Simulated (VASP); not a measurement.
Calculation: LDA (Ceperley-Alder, Perdew-Zunger), VASP's LDA PAW potentials (set 64) (plane waves; VASP 6.6.1).

Input for VASP

POSCAR:
```
Sn
1
    0.0000000000     3.2445000000     3.2445000000
    3.2445000000     0.0000000000     3.2445000000
    3.2445000000     3.2445000000     0.0000000000
Sn
2
Direct
  0.0000000000   0.0000000000   0.0000000000
  0.2500000000   0.2500000000   0.2500000000
```

INCAR:
```
# general
SYSTEM  = Sn
PREC    = Accurate
ENCUT   = 400
LREAL   = F
LASPH   = T

# electronic loop
EDIFF   = 1E-6
NELM    = 100
ALGO    = Normal
LMAXMIX = 4

# smearing
ISMEAR  = 0
SIGMA   = 0.05

# ions
IBRION  = 2
NSW     = 60
ISIF    = 3
EDIFFG  = -0.01

# output
LWAVE   = F
LCHARG  = F
```

File KPOINTS:
```
kpoints
0
G
6 6 6
0 0 0
```

POTCAR, in this order: Sn_d (LDA.64 set). Program: vasp_std.

Question: What will the output report for the number of irreducible k-points (NKPTS), largest plane-wave count, number of space-group operations, FFT grid (NGX, NGY, NGZ)?

Answer: 
```json
{
 "number of irreducible k-points (NKPTS)": "16",
 "largest_plane_wave_count": "1258",
 "number_of_space_group_operations": "48",
 "FFT grid (NGX, NGY, NGZ)": "30 × 30 × 30"
}
```

The compound is Sn in the diamond structure, grey tin, stable below 13 °C. This run relaxes it. Symmetry was kept, so distortions that lower it aren't found.
